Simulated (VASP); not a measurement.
OSZICAR of a VASP run on CsCl (CsCl type):

**OSZICAR**
```
       N       E                     dE             d eps       ncg     rms          rms(c)
DAV:   1     0.924692470366E+02    0.92469E+02   -0.68479E+03   480   0.110E+03
DAV:   2    -0.430702495651E+00   -0.92900E+02   -0.85359E+02   716   0.183E+02
DAV:   3    -0.712832904635E+01   -0.66976E+01   -0.66684E+01   592   0.571E+01
DAV:   4    -0.719511974165E+01   -0.66791E-01   -0.66766E-01   568   0.696E+00
DAV:   5    -0.719604915697E+01   -0.92942E-03   -0.92936E-03   608   0.824E-01    0.214E+00
DAV:   6    -0.688624857002E+01    0.30980E+00   -0.52689E-01   540   0.429E+00    0.155E+00
DAV:   7    -0.684632300074E+01    0.39926E-01   -0.16502E-01   656   0.235E+00    0.883E-01
DAV:   8    -0.684489220717E+01    0.14308E-02   -0.12136E-02   556   0.836E-01    0.122E-01
DAV:   9    -0.684504222910E+01   -0.15002E-03   -0.23841E-03   620   0.328E-01    0.102E-01
DAV:  10    -0.684511222167E+01   -0.69993E-04   -0.18910E-04   568   0.114E-01    0.203E-02
DAV:  11    -0.684512399482E+01   -0.11773E-04   -0.36264E-05   604   0.410E-02    0.552E-03
DAV:  12    -0.684512362446E+01    0.37036E-06   -0.75878E-06   564   0.175E-02
   1 F= -.68451236E+01 E0= -.68451236E+01  d E =-.684512E+01
```

Question: Which electronic solver shows in the log?

Answer: It is blocked Davidson (ALGO = Normal, or the opening steps of other solvers). The INCAR had ALGO = Normal.

Question: Can the final energy be trusted as converged?

Answer: The run converged. It stopped with EDIFF = 1E-6, NELM = 100, NSW = 60 and EDIFFG = -0.01 after 1 ionic step (PBEsol GGA, plane waves, VASP's PBE PAW potentials (set 64)).

The compound is CsCl in the CsCl type structure. It was relaxed first. The start is the result of an earlier pass.
